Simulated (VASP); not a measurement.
These are PBE GGA, VASP's PBE PAW potentials (set 64) (plane waves; VASP) values and carry that method's errors.

VASP input:

### INCAR
```
SYSTEM = Ga35CN35
PREC = Normal; ENCUT = 400; LREAL = Auto
LASPH = T; ISYM = 0; NELECT = 283.0
EDIFF = 1E-6; NELM = 100; NELMIN = 4
ALGO = Fast; LMAXMIX = 4
ISMEAR = 0; SIGMA = 0.05
GGA = PE
ISPIN = 2; MAGMOM = 71*0.0423; NUPDOWN = 3
LWAVE = T; LCHARG = F; LORBIT = 11
LHYPERFINE = T
```

**POSCAR**
```
Ga35CN35
1
    4.8683178927    -8.4321738171     0.0000000000
    4.8683178927     8.4321738171     0.0000000000
    0.0000000000     0.0000000000    10.5562839806
Ga N C
35 35 1
Direct
  0.2218561543   0.1114541259   0.2474778967
  0.1115833660   0.2237274159   0.9948916158
  0.2261158293   0.1131439315   0.7514082207
  0.0958628736   0.2018858282   0.5012520780
  0.2142315211   0.4407567111   0.2368021570
  0.1116236251   0.5552812739   0.9948466127
  0.2298854906   0.4483758430   0.7372835087
  0.0960926493   0.5609280630   0.5010747197
  0.2218310712   0.7775137146   0.2475638702
  0.1120771027   0.8896453765   0.9997910757
  0.2261005835   0.7798373431   0.7514044300
  0.1154524849   0.8911607114   0.5018471085
  0.5536739652   0.1103955653   0.2515645050
  0.4461780707   0.2254057666   0.0017348289
  0.5561529651   0.1117033888   0.7517532116
  0.4427908036   0.2300159647   0.5034926621
  0.5499287307   0.4493824822   0.2563965570
  0.4440811924   0.5556717692   0.9962684211
  0.5614538546   0.4484572379   0.7457945026
  0.5498978482   0.7677423378   0.2564762997
  0.4461483949   0.8880458825   0.0017730557
  0.5613085758   0.7799862049   0.7458742693
  0.4428691685   0.8799965195   0.5035608649
  0.8824641582   0.1072261016   0.2469974752
  0.7767528068   0.2218582045   0.9996570102
  0.8893544134   0.1129638755   0.7512293457
  0.7712804486   0.2191939957   0.5018463463
  0.8824298145   0.4421960328   0.2469087243
  0.7761240611   0.5560876015   0.0006807245
  0.8894396332   0.4434693444   0.7512092658
  0.7793443479   0.5623096530   0.5025213834
  0.8892230962   0.7780962661   0.2496533556
  0.7761855843   0.8871470444   0.0008004919
  0.8935248663   0.7803554937   0.7526554813
  0.7792411171   0.8841986235   0.5024828322
  0.2230685969   0.1147755619   0.4365588150
  0.1059732051   0.2184663590   0.1860715523
  0.2235567998   0.1126076812   0.9390854623
  0.1132553655   0.2237999774   0.6849091629
  0.1059133651   0.5545781609   0.1860054746
  0.2249034000   0.4461003627   0.9282423474
  0.1133637593   0.5565797855   0.6847853460
  0.2232913588   0.7754166117   0.4364683951
  0.1115980372   0.8893487703   0.1881473372
  0.2237247208   0.7782356520   0.9389998058
  0.1158244062   0.8914121926   0.6892741249
  0.5495541797   0.1083547009   0.4405151730
  0.4457586109   0.2268108610   0.1931143155
  0.5540518834   0.1106072532   0.9401765828
  0.4471190483   0.2253690259   0.6892245280
  0.5458090576   0.4756477538   0.4551795215
  0.4365710017   0.5518949285   0.1864916553
  0.5554071807   0.4460971114   0.9344576661
  0.4630613337   0.5650597793   0.6509453344
  0.5457252540   0.7372424288   0.4551982804
  0.4456887915   0.8861057532   0.1931447886
  0.5554530455   0.7765705068   0.9345314880
  0.4470769501   0.8888664993   0.6893086311
  0.8800721675   0.1066851877   0.4361027131
  0.7747376639   0.2208702950   0.1877894113
  0.8884595563   0.1105811478   0.9388828329
  0.7781351779   0.2226146429   0.6891732934
  0.8801129044   0.4405713266   0.4360652935
  0.7710678165   0.5545880542   0.1911895813
  0.8884723389   0.4449114531   0.9388675884
  0.7842304170   0.5591547032   0.6887956363
  0.8954204960   0.7812538801   0.4382725615
  0.7711068028   0.8834900380   0.1913039691
  0.8898652706   0.7784758970   0.9404685475
  0.7841597883   0.8921430842   0.6887578650
  0.5018565791   0.5844648791   0.5169290101
```

File KPOINTS:
```
Automatic mesh
0
Gamma
1 1 1
0 0 0
```

POTCAR, in this order: Ga N C (PBE.64 set). Program: vasp_gam. Read from the step before: WAVECAR.

Output of the run:

File OUTCAR:
```
 ion  position               nearest neighbor table
   1  0.222  0.111  0.247-  48 1.97  44 1.97  37 1.99  36 2.00  14 3.21  10 3.21  13 3.24  32 3.24
                            17 3.24   5 3.25   4 3.25   9 3.25   2 3.26  12 3.27  16 3.28  24 3.28
   2  0.112  0.224  0.995-  38 1.97  61 1.97  41 2.00  37 2.02   5 3.14  26 3.18   3 3.20   6 3.23
                            18 3.23  14 3.25  25 3.25  10 3.26   1 3.26  33 3.27  24 3.29   7 3.31
   3  0.226  0.113  0.751-  50 1.98  38 1.98  46 1.98  39 2.01  16 3.19   2 3.20  15 3.22   4 3.23
                            14 3.23  10 3.23  12 3.23  34 3.24  11 3.25   7 3.25  19 3.27  26 3.28
   4  0.096  0.202  0.501-  36 1.94  39 1.95  59 1.95  35 3.09  12 3.13  26 3.16   3 3.23  24 3.23
                             1 3.25   7 3.25  27 3.25  16 3.25
   5  0.214  0.441  0.237-  40 1.95  52 1.95  37 1.95   2 3.14   6 3.14  18 3.19  20 3.23  17 3.23
                            28 3.24  24 3.24   9 3.24   1 3.25
   6  0.112  0.555  0.995-  45 1.97  65 1.97  41 2.00  40 2.02   5 3.14  30 3.18  11 3.19   2 3.23
                            18 3.24  21 3.25  10 3.25  25 3.25   9 3.26  29 3.27  28 3.29   7 3.32
   7  0.230  0.448  0.737-  39 1.97  42 1.97  41 2.02  54 2.17  22 3.23  19 3.23   4 3.25   8 3.25
                             3 3.25  11 3.25  18 3.28  26 3.29  30 3.29   2 3.31   6 3.32
   8  0.096  0.561  0.501-  43 1.94  42 1.95  63 1.95  31 3.09  12 3.13  30 3.17  11 3.23  28 3.23
                             9 3.24   7 3.25  27 3.25  23 3.25
   9  0.222  0.778  0.248-  56 1.97  44 1.97  40 1.99  43 1.99  21 3.21  10 3.22  13 3.24  32 3.24
                            20 3.24   8 3.24   5 3.24   1 3.25   6 3.26  12 3.26  23 3.28  28 3.28
  10  0.112  0.890  1.000-  69 1.98  38 1.99  45 1.99  44 1.99  34 3.19   1 3.21   9 3.22   3 3.23
                            11 3.23  32 3.24   6 3.25   2 3.26  33 3.26  29 3.26  21 3.26  14 3.26
  11  0.226  0.780  0.751-  58 1.98  45 1.98  46 1.98  42 2.01   6 3.19  23 3.19  15 3.22  21 3.23
                             8 3.23  10 3.23  12 3.23  34 3.24   3 3.25   7 3.25  22 3.26  30 3.28
  12  0.115  0.891  0.502-  67 1.97  46 1.98  36 2.01  43 2.01   4 3.13   8 3.13  11 3.23   3 3.23
                            31 3.24  35 3.24  34 3.24  23 3.24  16 3.24   9 3.26   1 3.27  32 3.28
  13  0.554  0.110  0.252-  60 1.98  56 1.99  48 1.99  47 1.99  28 3.22  27 3.22  24 3.22  21 3.24
                             1 3.24   9 3.24  14 3.24  25 3.26  16 3.29  23 3.29  20 3.32  17 3.32
  14  0.446  0.225  0.002-  49 1.99  38 1.99  53 1.99  48 2.02   1 3.21  29 3.22  18 3.23   3 3.23
                            25 3.24  13 3.24  15 3.24   2 3.25  10 3.26  21 3.28  17 3.29  19 3.29
  15  0.556  0.112  0.752-  62 1.98  49 1.99  50 1.99  58 1.99  27 3.20  25 3.21   3 3.22  11 3.22
                            30 3.24  26 3.24  14 3.24  21 3.24  19 3.25  22 3.26  23 3.27  16 3.27
  16  0.443  0.230  0.503-  50 1.96  36 1.98  47 2.04  51 2.14  19 3.15   3 3.19  17 3.20  12 3.24
                             4 3.25  27 3.25  31 3.26  15 3.27   1 3.28  13 3.29
  17  0.550  0.449  0.256-  52 1.96  64 1.99  48 1.99  51 2.12  20 3.10  16 3.20   5 3.23  31 3.24
                             1 3.24  32 3.25  28 3.27  18 3.28  14 3.29  29 3.31  13 3.32
  18  0.444  0.556  0.996-  57 1.97  53 1.97  41 1.98  52 2.01   5 3.19  14 3.23  21 3.23  33 3.23
                            29 3.23   2 3.23   6 3.24  22 3.25  19 3.25   7 3.28  17 3.28  20 3.28
  19  0.561  0.448  0.746-  66 1.97  50 1.97  53 1.99  54 2.07  16 3.15  31 3.16  30 3.22  22 3.23
                             7 3.23  34 3.23  29 3.24  18 3.25  15 3.25   3 3.27  14 3.29
  20  0.550  0.768  0.256-  52 1.96  68 1.99  56 1.99  55 2.12  17 3.10  23 3.20   5 3.23  35 3.24
                             9 3.24  32 3.26  24 3.27  18 3.28  21 3.29  33 3.31  13 3.32
  21  0.446  0.888  0.002-  49 1.99  45 1.99  57 1.99  56 2.02   9 3.21  33 3.22  18 3.23  11 3.23
                            25 3.23  13 3.24  15 3.24   6 3.25  10 3.26  14 3.28  20 3.29  22 3.29
  22  0.561  0.780  0.746-  70 1.97  58 1.97  57 1.99  54 2.07  23 3.15  35 3.16  26 3.22  19 3.23
                             7 3.23  34 3.23  33 3.24  18 3.25  15 3.26  11 3.26  21 3.29
  23  0.443  0.880  0.504-  58 1.96  43 1.98  47 2.04  55 2.14  22 3.15  11 3.19  20 3.20  12 3.24
                             8 3.25  27 3.25  35 3.25  15 3.27   9 3.28  13 3.29
  24  0.882  0.107  0.247-  60 1.97  68 1.98  37 1.99  59 2.00  33 3.19  25 3.20  13 3.22   4 3.23
                            32 3.24   5 3.24  28 3.26  20 3.27  27 3.28   1 3.28   2 3.29  35 3.29
  25  0.777  0.222  1.000-  49 1.98  60 1.99  61 1.99  65 1.99  28 3.20  24 3.20  15 3.21  26 3.22
                            30 3.22  21 3.23  14 3.24   2 3.25   6 3.25  33 3.26  13 3.26  29 3.26
  26  0.889  0.113  0.751-  62 1.97  70 1.98  61 1.98  39 2.01   4 3.16   2 3.18  30 3.22  22 3.22
                            25 3.22  15 3.24  27 3.24  33 3.25  35 3.26  34 3.26   3 3.28   7 3.29
  27  0.771  0.219  0.502-  62 1.98  47 1.98  59 1.99  63 1.99  15 3.20  13 3.22  30 3.24  26 3.24
                             4 3.25   8 3.25  23 3.25  16 3.25  24 3.28  28 3.28  35 3.30  31 3.30
  28  0.882  0.442  0.247-  60 1.97  64 1.98  40 1.99  63 2.00  29 3.19  25 3.20  13 3.22   8 3.23
                            32 3.24   5 3.24  24 3.26  17 3.27  27 3.28   9 3.28   6 3.29  31 3.29
  29  0.776  0.556  0.001-  69 1.98  53 1.99  65 1.99  64 2.01  28 3.19  14 3.22  33 3.22  32 3.23
                            34 3.23  18 3.23  19 3.24  30 3.25  25 3.26  10 3.26   6 3.27  17 3.31
  30  0.889  0.443  0.751-  62 1.97  66 1.98  65 1.98  42 2.01   8 3.17   6 3.18  26 3.22  19 3.22
                            25 3.22  15 3.24  27 3.24  29 3.25  31 3.26  34 3.26  11 3.28   7 3.29
  31  0.779  0.562  0.503-  66 1.97  67 1.97  63 2.01  51 2.05   8 3.09  35 3.13  19 3.16  34 3.22
                            32 3.23  12 3.24  17 3.24  16 3.26  30 3.26  28 3.29  27 3.30
  32  0.889  0.778  0.250-  68 1.98  64 1.98  44 1.98  67 1.99  33 3.23  29 3.23  31 3.23  35 3.23
                            28 3.24  24 3.24  10 3.24   9 3.24   1 3.24  17 3.25  20 3.26  12 3.28
  33  0.776  0.887  0.001-  69 1.98  57 1.99  61 1.99  68 2.01  24 3.19  21 3.22  29 3.22  32 3.23
                            34 3.23  18 3.23  22 3.24  26 3.25  25 3.26  10 3.26   2 3.27  20 3.31
  34  0.894  0.780  0.753-  69 1.98  70 1.98  66 1.98  46 1.99  10 3.19  31 3.22  35 3.22  29 3.23
                            33 3.23  19 3.23  22 3.23   3 3.24  11 3.24  12 3.24  26 3.26  30 3.26
  35  0.779  0.884  0.502-  70 1.97  67 1.97  59 2.01  55 2.05   4 3.09  31 3.13  22 3.16  34 3.22
                            32 3.23  20 3.24  12 3.24  23 3.25  26 3.26  24 3.29  27 3.30
  36  0.223  0.115  0.437-   4 1.94  16 1.98   1 2.00  12 2.01
  37  0.106  0.218  0.186-   5 1.95   1 1.99  24 1.99   2 2.02
  38  0.224  0.113  0.939-   2 1.97   3 1.98  10 1.99  14 1.99
  39  0.113  0.224  0.685-   4 1.95   7 1.97   3 2.01  26 2.01
...
```

File OSZICAR:
```
       N       E                     dE             d eps       ncg     rms          rms(c)
DAV:   1    -0.427573142385E+03   -0.42757E+03   -0.25303E-05   912   0.175E-02    0.695E-03
RMM:   2    -0.427573140037E+03    0.23482E-05   -0.88322E-06   703   0.547E-03    0.212E-03
RMM:   3    -0.427573140209E+03   -0.17194E-06   -0.65252E-06   745   0.369E-03    0.223E-03
RMM:   4    -0.427573140085E+03    0.12375E-06   -0.61195E-07   534   0.162E-03
   1 F= -.42757314E+03 E0= -.42757314E+03  d E =-.140330E-10  mag=     3.0000
```

File OUTCAR:
```
------------------------ aborting loop because EDIFF is reached ----------------------------------------
  FORCE on cell =-STRESS in cart. coord.  units (eV):
  Direction    XX          YY          ZZ          XY          YZ          ZX
  --------------------------------------------------------------------------------------
  Total      -15.4964183    -21.2956874    -31.6781270     -5.2445119     -2.6978445      4.6985333
  in kB      -28.6472127    -39.3679413    -58.5612769     -9.6951854     -4.9873284      8.6858706
  external PRESSURE =     -42.1921437 kB  Pullay stress =       0.0000000 kB
  volume of cell :      866.68
      direct lattice vectors                 reciprocal lattice vectors
     4.868317893 -8.432173817  0.000000000     0.102704879 -0.059296690  0.000000000
     4.868317893  8.432173817  0.000000000     0.102704879  0.059296690  0.000000000
     0.000000000  0.000000000 10.556283981     0.000000000  0.000000000  0.094730305
 POSITION                                       TOTAL-FORCE (eV/Angst)
 -----------------------------------------------------------------------------------
      1.62266     -0.93093      2.61245         0.008954     -0.011756     -0.009608
      1.63240      0.94562     10.50236        -0.011972     -0.006371      0.011647
      1.65162     -0.95260      7.93208        -0.003396      0.016772      0.002503
      1.44954      0.89400      5.29136         0.001111      0.003127     -0.008147
      3.18869      1.91010      2.49975        -0.006136     -0.001328     -0.019350
      3.24671      3.74100     10.50188        -0.000334      0.017835      0.014203
      3.30199      1.84235      7.78297         0.006455      0.003207      0.010825
      3.19859      3.91957      5.28949        -0.011871      0.014446     -0.013630
      4.86513      4.68561      2.61335         0.013512     -0.010249     -0.012279
      4.87670      6.55659     10.55408         0.007937     -0.002340      0.008699
      4.89723      4.66920      7.93204        -0.003582      0.015577     -0.007518
      4.90051      6.54091      5.29764        -0.006135     -0.003696     -0.010673
      3.23290     -3.73780      2.65559        -0.009769      0.007173     -0.005398
      3.26948     -1.86159      0.01831         0.002118      0.001451     -0.018872
      3.25134     -3.74768      7.93572        -0.004611     -0.000460      0.006669
      3.27544     -1.79415      5.31501         0.001865     -0.005027      0.001304
      4.86496     -0.84782      2.70659        -0.007297     -0.019375      0.000537
      4.86712      0.94095     10.51689         0.013772      0.003980      0.012714
      4.91657     -0.95281      7.87282         0.004945      0.009024      0.010216
      6.41469      1.83690      2.70744         0.008270      0.011223      0.003455
      6.49528      3.72616      0.01872         0.003480     -0.004538      0.002465
      6.52985      1.84393      7.87366         0.009807     -0.007719     -0.000676
      6.44013      3.68593      5.31573         0.011560     -0.004746      0.007335
      4.81813     -6.53694      2.60738        -0.000360      0.007827     -0.001107
      4.86156     -4.67897     10.55266         0.008081     -0.007492      0.017208
      4.87960     -6.54666      7.93019        -0.006774     -0.008624      0.014190
      4.82194     -4.65529      5.29763        -0.005237      0.014329     -0.015313
      6.44870     -3.71213      2.60644        -0.007912     -0.003745      0.015900
      6.48563     -1.85539      0.00719         0.010768     -0.000583      0.000868
      6.48902     -3.76050      7.92998         0.016257      0.017206      0.002431
      6.53160     -1.83007      5.30476        -0.010538     -0.005927      0.000355
      8.11704     -0.93704      2.63541        -0.002885      0.002472     -0.006968
      8.09763      0.93565      0.00845         0.000230     -0.000017     -0.006047
      8.14898     -0.95426      7.94525        -0.008317     -0.009058     -0.000427
      8.09815      0.88502      5.30435        -0.003583      0.003330      0.004538
      1.64473     -0.91315      4.60844         0.004989     -0.001715     -0.006888
      1.57947      0.94856      1.96422        -0.004665     -0.000518      0.011352
      1.63656     -0.93554      9.91325         0.015716     -0.003243     -0.005879
      1.64089      0.93213      7.23010         0.011790     -0.016816      0.003276
      3.21548      3.78322      1.96353         0.004693      0.017718      0.010780
      3.26666      1.86517      9.79879         0.000242     -0.000765      0.019587
      3.26150      3.73727      7.22879         0.005214     -0.023026      0.008682
      4.86203      4.65562      4.60748        -0.007647      0.001729      0.012982
      4.87293      6.55813      1.98614        -0.006100      0.001556      0.004415
      4.87786      4.67573      9.91235        -0.001964      0.004744      0.004786
      4.90355      6.53989      7.27617         0.003180     -0.008420     -0.006684
      3.20291     -3.72027      4.65020        -0.007027      0.002482     -0.004773
      3.27428     -1.84621      2.03857        -0.005035      0.004466     -0.004663
      3.23577     -3.73920      9.92477        -0.002364      0.007434     -0.008508
      3.27389     -1.86983      7.27565        -0.001380     -0.005606      0.003229
      4.97278     -0.59161      4.80500         0.008282     -0.002664     -0.007954
      4.81217      0.97243      1.96866        -0.011713      0.004703      0.000863
      4.87564     -0.92172      9.86440         0.001893     -0.004102     -0.002635
      5.00522      0.86007      6.87156        -0.003214     -0.000174      0.007048
      6.24589      1.61491      4.80520         0.006323     -0.007422     -0.008417
      6.48360      3.71367      2.03889        -0.006169     -0.001656     -0.007900
      6.48471      1.86450      9.86518        -0.000517     -0.003816     -0.000460
      6.50380      3.72525      7.27654         0.014670     -0.004124     -0.003002
      4.80385     -6.52133      4.60362        -0.005062     -0.008568      0.008741
      4.84694     -4.67031      1.98236        -0.020211      0.003820     -0.010635
      4.86365     -6.55921      9.91111         0.002276      0.012476     -0.013768
      4.87197     -4.68425      7.27511        -0.002356     -0.000651     -0.000849
      6.42951     -3.70629      4.60323        -0.004502     -0.000407      0.009026
      6.45371     -1.82539      2.01825         0.000263      0.005561      0.000956
      6.49134     -3.74018      9.91095        -0.008189     -0.006963     -0.015295
      6.54003     -1.89788      7.27112         0.005127     -0.013427     -0.002669
      8.16258     -0.96267      4.62653        -0.002691      0.007995     -0.006665
      8.05510      0.94763      2.01946        -0.004429     -0.002828     -0.001227
      8.12202     -0.93925      9.92785         0.005783     -0.004591     -0.005833
      8.16078      0.91053      7.27072         0.003506      0.005248      0.000509
      5.28856      0.69657      5.45685        -0.007126      0.005644      0.006421
 -----------------------------------------------------------------------------------
    total drift:                                0.060006      0.083167     -0.194364
  FREE ENERGIE OF THE ION-ELECTRON SYSTEM (eV)
  ---------------------------------------------------
  free  energy   TOTEN  =      -427.5731400848 eV

  energy  without entropy=     -427.5731400848  energy(sigma->0) =     -427.57314008

 total charge

# of ion       s       p       d       tot
------------------------------------------
    1        0.989   1.337   0.357   2.683
    2        0.989   1.320   0.350   2.659
    3        0.990   1.329   0.353   2.672
    4        1.039   1.231   0.294   2.564
    5        1.032   1.235   0.295   2.562
    6        0.989   1.320   0.351   2.659
    7        0.996   1.213   0.309   2.518
    8        1.039   1.230   0.293   2.562
    9        0.989   1.338   0.357   2.684
   10        0.989   1.339   0.357   2.685
   11        0.990   1.330   0.353   2.674
   12        0.993   1.323   0.343   2.659
   13        0.987   1.326   0.351   2.664
...
```
(Selected blocks of OUTCAR.)

At this cut-off the stress carries a Pulay error, which pulls relaxed volumes low. The cell is charged, with a uniform compensating background.  The supercell is sampled at Γ alone, which is coarse: total energies, pressure and levels can be off, energies of defects by several tenths of an eV.

The cell is a supercell with a defect, built from GaN (wurtzite): C_Ga-vac_N, charge +1. NUPDOWN holds it in a high-spin state with three unpaired electrons. The highest filled spin-up level (4.90 eV) lies above the lowest empty spin-down level (3.10 eV), so the energy and forces are those of a constrained spin state, not of the ground state.
